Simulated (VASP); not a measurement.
# RuAu (Pm-3m) in VASP: single point with HSE06

Aim: the single point of RuAu with HSE06.

Program: VASP 6.6.1. These are calculated values, not measurements. Logs are shortened: lines on timing, memory, paths and dates and some standing lists are left out, and cuts for length are marked.

## 1. Starting point

Symmetry: Pm-3m, No. 221, cubic system. Conventional cell: a = 3.035 Å, b = 3.035 Å, c = 3.035 Å, α = 90.00°, β = 90.00°, γ = 90.00°. Au (site symmetry m-3m) is surrounded by 8 Ru at 2.63 Å. Ru (site symmetry m-3m) has 8 Au at 2.63 Å as nearest neighbours.

The cell was built by a generator and needn't be a form met in nature.

## 2. Single point, HSE06

File POSCAR:

```
RuAu
1.0
    3.0350050000      0.0000000000      0.0000000000
    0.0000000000      3.0350050000      0.0000000000
    0.0000000000      0.0000000000      3.0350050000
Au Ru
1 1
Direct
    0.0000000000      0.0000000000      0.0000000000
    0.5000000000      0.5000000000      0.5000000000
```

File INCAR.step1:

```
SYSTEM = RuAu
  PREC = Accurate
  ENCUT = 520
  EDIFF = 1E-5
  ISMEAR = -1
  SIGMA = 0.1
  LREAL = .FALSE.
  LASPH = .TRUE.
  NELM = 60
  ALGO = Normal
  ISIF = 2
  LWAVE = .TRUE.
  LCHARG = .FALSE.
  NBANDS = 20
  GGA = PE
```

File INCAR.step2:

```
SYSTEM = RuAu
  PREC = Accurate
  ENCUT = 520
  EDIFF = 1E-6
  ISMEAR = -1
  SIGMA = 0.1
  LREAL = .FALSE.
  LASPH = .TRUE.
  NELM = 60
  ALGO = Normal
  ISIF = 2
  LWAVE = .FALSE.
  LCHARG = .FALSE.
  GGA = PE
  LHFCALC = .TRUE.
  HFSCREEN = 0.2079
  PRECFOCK = Normal
  NBANDS = 20
  ISTART = 1
```

File KPOINTS:

```
Automatic mesh
0
G
  4 4 4
  0 0 0
```

Potentials or basis: VASP PAW PBE potentials, release 64 (Au, Ru_pv).

The run is started by

```
cat potpaw_PBE.64/Au/POTCAR potpaw_PBE.64/Ru_pv/POTCAR > POTCAR
cp INCAR.step1 INCAR
mpirun -np 1 vasp_std > vasp.out
cp INCAR.step2 INCAR
mpirun -np 1 vasp_std > vasp.out
```

OUTCAR:

```text
SYSTEM = RuAu
   PREC = Accurate
   ENCUT = 520
   EDIFF = 1E-6
   ISMEAR = -1
   LREAL = .FALSE.
   LASPH = .TRUE.
   NELM = 60
   ISIF = 2
   GGA = PE
   LHFCALC = .TRUE.
   HFSCREEN = 0.2079
   PRECFOCK = Normal
   ISTART = 1

 ion  position               nearest neighbor table
   1  0.000  0.000  0.000-   2 2.63   2 2.63   2 2.63   2 2.63   2 2.63   2 2.63   2 2.63   2 2.63

   2  0.500  0.500  0.500-   1 2.63   1 2.63   1 2.63   1 2.63   1 2.63   1 2.63   1 2.63   1 2.63

  LATTYP: Found a simple cubic cell.
 ALAT       =     3.0350050000

  Lattice vectors:

 A1 = (   3.0350050000,   0.0000000000,   0.0000000000)
 A2 = (   0.0000000000,   3.0350050000,   0.0000000000)
 A3 = (   0.0000000000,   0.0000000000,   3.0350050000)

Analysis of symmetry for initial positions (statically):
=====================================================================
 Subroutine PRICEL returns:
 Original cell was already a primitive cell.

 Routine SETGRP: Setting up the symmetry group for a
 simple cubic supercell.

 Subroutine GETGRP returns: Found 48 space group operations
 (whereof 48 operations were pure point group operations)
 out of a pool of 48 trial point group operations.

The static configuration has the point symmetry O_h .

Analysis of symmetry for dynamics (positions and initial velocities):
=====================================================================
 Subroutine PRICEL returns:
 Original cell was already a primitive cell.

 Routine SETGRP: Setting up the symmetry group for a
 simple cubic supercell.

 Subroutine GETGRP returns: Found 48 space group operations
 (whereof 48 operations were pure point group operations)
 out of a pool of 48 trial point group operations.

The dynamic configuration has the point symmetry O_h .

 Subroutine INISYM returns: Found 48 space group operations
 (whereof 48 operations are pure point group operations),
 and found     1 'primitive' translations

----------------------------------------------------------------------------------------

                                     Primitive cell

  volume of cell :      27.9562

  direct lattice vectors                    reciprocal lattice vectors
     3.035005000  0.000000000  0.000000000     0.329488749  0.000000000  0.000000000
     0.000000000  3.035005000  0.000000000     0.000000000  0.329488749  0.000000000
     0.000000000  0.000000000  3.035005000     0.000000000  0.000000000  0.329488749

  length of vectors
     3.035005000  3.035005000  3.035005000     0.329488749  0.329488749  0.329488749

  position of ions in fractional coordinates (direct lattice)
     0.000000000  0.000000000  0.000000000
     0.500000000  0.500000000  0.500000000

  ion indices of the primitive-cell ions
   primitive index   ion index
                 1           1
                 2           2

----------------------------------------------------------------------------------------

 KPOINTS: Automatic mesh

Automatic generation of k-mesh.
 Grid dimensions read from file:
 generate k-points for:    4    4    4

 Generating k-lattice:

  Cartesian coordinates                     Fractional coordinates (reciprocal lattice)
     0.082372187  0.000000000  0.000000000     0.250000000  0.000000000  0.000000000
     0.000000000  0.082372187  0.000000000     0.000000000  0.250000000  0.000000000
     0.000000000  0.000000000  0.082372187     0.000000000  0.000000000  0.250000000

  Length of vectors
     0.082372187  0.082372187  0.082372187

  Shift w.r.t. Gamma in fractional coordinates (k-lattice)
     0.000000000  0.000000000  0.000000000

 Subroutine IBZKPT returns following result:
 ===========================================

 Found     10 irreducible k-points:

 Following reciprocal coordinates:
            Coordinates               Weight
  0.000000  0.000000  0.000000      1.000000
  0.250000  0.000000  0.000000      6.000000
  0.500000  0.000000  0.000000      3.000000
  0.250000  0.250000  0.000000     12.000000
  0.500000  0.250000  0.000000     12.000000
  0.500000  0.500000  0.000000      3.000000
  0.250000  0.250000  0.250000      8.000000
  0.500000  0.250000  0.250000     12.000000
  0.500000  0.500000  0.250000      6.000000
  0.500000  0.500000  0.500000      1.000000
   k-points           NKPTS =     10   k-points in BZ     NKDIM =     64   number of bands    NBANDS=     20
   number of dos      NEDOS =    301   number of ions     NIONS =      2
   total plane-waves  NPLWV =  13824
   dimension x,y,z NGX =    24 NGY =   24 NGZ =   24
   dimension x,y,z NGXF=    48 NGYF=   48 NGZF=   48
   ions per type =               1   1
   NGX,Y,Z   is equivalent  to a cutoff of  13.15, 13.15, 13.15 a.u.
   NGXF,Y,Z  is equivalent  to a cutoff of  26.29, 26.29, 26.29 a.u.
 SYSTEM =  RuAu
   PREC   = accura    normal or accurate (medium, high low for compatibility)
   ISTART =      1    job   : 0-new  1-cont  2-samecut
   ICHARG =      0    charge: 1-file 2-atom 10-const
   ISPIN  =      1    spin polarized calculation?
   LNONCOLLINEAR =      F non collinear calculations
   LSORBIT =      F    spin-orbit coupling
   LASPH  =      T    aspherical Exc in radial PAW
   ENCUT  =  520.0 eV  38.22 Ry    6.18 a.u.   5.64  5.64  5.64*2*pi/ulx,y,z
   NELM   =     60;   NELMIN=  2; NELMDL=  0     # of ELM steps
   EDIFF  = 0.1E-05   stopping-criterion for ELM
   LREAL  =      F    real-space projection
   EDIFFG = 0.1E-04   stopping-criterion for IOM
   NSW    =      0    number of steps for IOM
   IBRION =     -1    ionic relax: 0-MD 1-quasi-New 2-CG
   NFREE  =      0    steps in history (QN), initial steepest desc. (CG)
   ISIF   =      2    stress and relaxation
   ISYM   =      3    0-nonsym 1-usesym 2-fastsym
   POTIM  = 0.5000    time-step for ionic-motion
   TEBEG  =    0.0;   TEEND  =   0.0 temperature during run
   PSTRESS=    0.0 pullay stress
   NELECT =      25.0000    total number of electrons
   NUPDOWN=      -1.0000    fix difference up-down
   EMIN   =  10.00;   EMAX   =-10.00  energy-range for DOS
   EFERMI =   0.00;   METHOD = LEGACY
   ISMEAR =    -1;   SIGMA  =   0.10  broadening in eV -4-tet -1-fermi 0-gaus
   EFERMI_NEDOS =   21; number of points for ismear=-14 and -15
   IALGO  =     38    algorithm
   IMIX   =      1    mixing-type and parameters
     AMIX     =   0.40;   BMIX     =  1.00
     AMIX_MAG =   1.60;   BMIX_MAG =  1.00
  volume/ion in A,a.u.               =      13.98        94.33
  Fermi-wavevector in a.u.,A,eV,Ry     =   1.577231  2.980535 33.846655  2.487659
  Thomas-Fermi vector in A             =   2.677945
   LORBIT       =      0    0 simple, 1 ext, 2 COOP (PROOUT), +10 PAW based schemes
   GGA     = PE    functional components
   LHFCALC =     T    Hartree Fock is set to
   PRECFOCK=normal    Normal, Fast or Accurate (Low or Medium for compatibility)
   ENCUT4O =  -1.0   cutoff for four orbital integrals eV
   NKREDX  =     1    reduce k-point grid by
   NKREDY  =     1    reduce k-point grid by
   NKREDZ  =     1    reduce k-point grid by
   AEXX    =    0.2500 exact exchange contribution
   HFSCREEN=    0.2079 screening length (either q_TF or 0.3 A-1)
   HFSCREENC=   0.2079 screening length for correlation (either q_TF or 0.3 A-1)
   ENCUTFOCK=  -1.0 apply spherical cutoff to Coloumb kernel
   IVDW    =     0    specifies the selected vdW correction
   LEPSILON=     F    determine dielectric tensor
   LRPA    =     F    only Hartree local field effects (RPA)
 non-spin polarized calculation
  energy-cutoff  :      520.00
  volume of cell :       27.96
 maximum number of plane-waves:       770
 NGX is ok and might be reduce to    24
  NGX = 18; NGY = 18; NGZ = 18

 number of electron      25.0000007 magnetization

 Free energy of the ion-electron system (eV)
  ---------------------------------------------------
  ext. energy  EPLUGINS =         0.00000000
  ---------------------------------------------------
  free energy    TOTEN  =       -12.47659537 eV

  energy without entropy =      -12.42763522  energy(sigma->0) =      -12.45211530

 E-fermi :  12.0759     XC(G=0): -11.3165

 val. band max:       11.9877712209   @ k =   0.5000   0.2500   0.0000
 cond. band min:      12.3511651404   @ k =   0.5000   0.5000   0.0000
 fundamental gap:      0.3633939195
 Fermi energy:        12.0758620557

 k-point     1 :       0.0000    0.0000    0.0000
  band No.  band energies     occupation
      1     -33.4354      2.00000
      2     -33.4354      2.00000
      3     -33.4354      2.00000
      4       1.2310      2.00000
      5       3.3048      2.00000
      6       3.3048      2.00000
[... 12 lines left out ...]
     19      30.3023      0.00000
     20      30.4629      0.00000

 k-point     2 :       0.2500    0.0000    0.0000
  band No.  band energies     occupation
      1     -33.5517      2.00000
      2     -33.4269      2.00000
      3     -33.4269      2.00000
      4       2.6392      2.00000
      5       3.8924      2.00000
      6       4.3178      2.00000
[... 12 lines left out ...]
     19      30.2222      0.00000
     20      30.5997      0.00000

 k-point     3 :       0.5000    0.0000    0.0000
  band No.  band energies     occupation
      1     -33.6699      2.00000
      2     -33.4193      2.00000
      3     -33.4193      2.00000
      4       4.2539      2.00000
      5       4.7931      2.00000
      6       6.3131      2.00000
[... 12 lines left out ...]
     19      30.6923      0.00000
     20      30.6923      0.00000

 k-point     4 :       0.2500    0.2500    0.0000
  band No.  band energies     occupation
      1     -33.5445      2.00000
      2     -33.5325      2.00000
      3     -33.4172      2.00000
      4       3.3600      2.00000
      5       4.3235      2.00000
      6       5.1831      2.00000
[... 107 lines left out ...]
 k-point     9 :       0.5000    0.5000    0.2500
  band No.  band energies     occupation
      1     -33.6250      2.00000
      2     -33.6250      2.00000
      3     -33.5058      2.00000
      4       4.2555      2.00000
      5       4.7172      2.00000
      6       4.9287      2.00000
[... 12 lines left out ...]
     19      26.4208      0.00000
     20      27.3951      0.00000

 k-point    10 :       0.5000    0.5000    0.5000
  band No.  band energies     occupation
      1     -33.6174      2.00000
      2     -33.6174      2.00000
      3     -33.6174      2.00000
      4       5.0730      2.00000
      5       5.0730      2.00000
      6       5.0730      2.00000
[... 12 lines left out ...]
     19      23.1050      0.00000
     20      23.1051      0.00000

------------------------ aborting loop because EDIFF is reached ----------------------------------------

  FORCE on cell =-STRESS in cart. coord.  units (eV):
  Direction    XX          YY          ZZ          XY          YZ          ZX
  --------------------------------------------------------------------------------------
  -------------------------------------------------------------------------------------
  Total        4.9312423      4.9312423      4.9312423      0.0000000      0.0000000      0.0000000
  in kB      282.6107581    282.6107581    282.6107581      0.0000000      0.0000000      0.0000000
  external PRESSURE =     282.6107581 kB  Pullay stress =       0.0000000 kB

 VOLUME and BASIS-vectors are now :
 -----------------------------------------------------------------------------
  energy-cutoff  :      520.00
  volume of cell :       27.96
      direct lattice vectors                 reciprocal lattice vectors
     3.035005000  0.000000000  0.000000000     0.329488749  0.000000000  0.000000000
     0.000000000  3.035005000  0.000000000     0.000000000  0.329488749  0.000000000
     0.000000000  0.000000000  3.035005000     0.000000000  0.000000000  0.329488749

 POSITION                                       TOTAL-FORCE (eV/Angst)
 -----------------------------------------------------------------------------------
      0.00000      0.00000      0.00000         0.000000      0.000000      0.000000
      1.51750      1.51750      1.51750         0.000000      0.000000      0.000000
 -----------------------------------------------------------------------------------
    total drift:                                0.000008      0.000012      0.000009

  FREE ENERGIE OF THE ION-ELECTRON SYSTEM (eV)
  ---------------------------------------------------
  free  energy   TOTEN  =       -12.4765953726 eV

  energy  without entropy=      -12.4276352240  energy(sigma->0) =      -12.45211530
```

It took 7.5 min on 1 thread of Intel Xeon 6975P-C (Granite Rapids), shared host; peak memory 0.24 GiB.

What came out:

- Free energy: -12.4766 eV
- Pressure: 28.3 GPa
- Band gap on the k mesh: none (metal or under the smearing width)

Levels at points of the mesh, in eV from the Fermi level:
```
           k point  band 9  band 10  band 11  band 12  band 13  band 14  band 15  band 16
(0.00, 0.00, 0.00)   -5.57    -1.85    -1.85     1.00     1.00     1.00     9.10     9.10
(0.50, 0.00, 0.00)   -4.57    -4.21    -2.35    -2.35    -2.08    -0.49     2.19    15.32
(0.50, 0.50, 0.00)   -3.10    -1.21     0.28     0.28     0.83     1.47     1.47     7.97
(0.50, 0.50, 0.50)   -4.76    -3.70    -3.70     0.86     0.86     5.12    10.96    10.96
```

Caveat: the k mesh is coarse (spacing up to 0.52 Å⁻¹), so the values aren't converged, least of all with exact exchange; the pressure on the cell as given is tens of GPa; the PAW data sets were made with another functional, which shifts forces and pressure a little.
